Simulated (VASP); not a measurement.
The system is HfTeSe.

```
Hf Te Se
1.0
     3.86536    0.00000    0.00000
    -1.93268    3.34750    0.00000
     0.00000    0.00000    7.13893
Hf Te Se
1 1 1
Direct
  0.00000 0.00000 0.99722
  0.33333 0.66667 0.25784
  0.66667 0.33333 0.78995
```

The cell was built by a generator and needn't be a form met in nature.

Base run:

```yaml
Program: VASP 6.6.1
Functional: PBE
Potentials_or_basis: VASP PAW PBE potentials, release 64 (Hf_pv, Te, Se)
Cutoff: 520 eV
k_mesh: 10 × 10 × 6
Occupations: gaussian, width 0.1 eV
Spin: no spin polarisation
```

Its results: pressure 0.0 GPa.

**Question.** The run is repeated on the same cell with these changes: functional from PBE to PBEsol. What comes out?

**Answer.** Pressure -2.6 GPa.

PBEsol binds more tightly than PBE, so the same cell stands under less pressure.

Caveats: this functional lacks dispersion, which binds the layers, so the pressure and a relaxed spacing across them are unreliable; the PAW data sets were made with another functional, which shifts forces and pressure a little (some runs).

Wall times with 3 atoms in the input: PBEsol single point, 2.1 min; PBE band structure, 3.4 min. They ran on one MPI rank of AMD EPYC 7R13 (Zen 3). Launch command: `mpirun -np 1 vasp_std > vasp.out`. This isn't a like-for-like benchmark. The hosts were shared, so the times are rough.
